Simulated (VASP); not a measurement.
Computed with PBE GGA with D4 dispersion, VASP's PBE PAW potentials (set 64) (plane waves; VASP 6.6.1).

VASP input:

KPOINTS:
```
kpoints
0
Gamma
17 17 17
0 0 0
```

INCAR:
```
SYSTEM = TiN
PREC = Accurate
ENCUT = 520
EDIFF = 1E-7
NELM = 100
ALGO = Normal
LREAL = .FALSE.
LASPH = .TRUE.
ISMEAR = -5
GGA = PE
IVDW = 13
LMAXMIX = 4
LWAVE = .FALSE.
LCHARG = .TRUE.
LORBIT = 11
NEDOS = 601
ISIF = 2
```

File POSCAR:
```
TiN
1
    0.0000000000     2.1071895244     2.1071895244
    2.1071895244     0.0000000000     2.1071895244
    2.1071895244     2.1071895244    -0.0000000000
Ti N
1 1
Direct
  0.0000000000   0.0000000000   0.0000000000
  0.5000000000   0.5000000000   0.5000000000
```

POTCAR, in this order: Ti_sv N (PBE.64 set). Program: vasp_std.

Problem. What will the output report for the number of irreducible k-points (NKPTS), largest plane-wave count, number of space-group operations, FFT grid (NGX, NGY, NGZ)?

Solution. 
```yaml
number of irreducible k-points (NKPTS): 165
largest_plane_wave_count: 531
number_of_space_group_operations: 48
FFT grid (NGX, NGY, NGZ): 24 × 24 × 24
```

The compound is TiN in the rock salt structure. It was relaxed first. The electron count is odd and the run is not spin-polarised, which forces a metal.
